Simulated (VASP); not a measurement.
A VASP calculation is set up with these files.

File KPOINTS:
```
Automatic mesh
0
Gamma
8 8 8
0 0 0
```

INCAR:
```
LREAL  =  .FALSE.
SYSTEM  =  CaTe
EDIFF  =  1E-7   # SCF stop (eV)
ALGO  =  Normal   # blocked Davidson
GGA  =  PE   # PBE
PREC  =  Accurate
SIGMA  =  0.05   # width (eV)
LWAVE  =  .FALSE.
LMAXMIX  =  4   # l cut-off of mixed one-centre charges
ENCUT  =  480   # plane-wave cut-off (eV)
LCHARG  =  .FALSE.
ISMEAR  =  0   # Gaussian
ISIF  =  2
NELM  =  100
LASPH  =  .TRUE.
```

### POSCAR
```
CaTe
1
    0.0000000000     3.2954888651     3.1995037525
    3.2954888651     0.0000000000     3.1995037525
    3.2954888651     3.2954888651     0.0000000000
Ca Te
1 1
Direct
  0.0000000000   0.0000000000   0.0000000000
  0.5000000000   0.5000000000   0.5000000000
```

POTCAR, in this order: Ca_sv Te (PBE.64 set). Program: vasp_std.

Write an equivalent input for Quantum ESPRESSO's pw.x.

One equivalent input (not run):
```
&CONTROL
  calculation = 'scf'
  pseudo_dir = './pseudo'
  outdir = './out'
  tprnfor = .true.
  tstress = .true.
/
&SYSTEM
  ibrav = 0
  nat = 2
  ntyp = 2
  ecutwfc = 82.3
  occupations = 'smearing'
  smearing = 'gaussian'
  degauss = 0.003675
  input_dft = 'pbe'
/
&ELECTRONS
  conv_thr = 7.3e-09
  electron_maxstep = 100
/
ATOMIC_SPECIES
  Ca 40.078 Ca.upf
  Te 127.600 Te.upf
CELL_PARAMETERS angstrom
     0.0000000    3.2954889    3.1995038
     3.2954889    0.0000000    3.1995038
     3.2954889    3.2954889    0.0000000
ATOMIC_POSITIONS crystal
  Ca   0.0000000  0.0000000  0.0000000
  Te   0.5000000  0.5000000  0.5000000
K_POINTS automatic
  8 8 8 0 0 0
```
The two are equivalent in intent, not identical: the potentials are each code's own (VASP's PAW set, PseudoDojo norm-conserving files in pw.x), so ENCUT and ecutwfc are chosen apart and not converted; conv_thr bounds pw.x's estimated SCF error, while EDIFF bounds the energy change between steps.

The compound is CaTe in the rock salt structure. This cell was strained or had an atom moved on purpose.
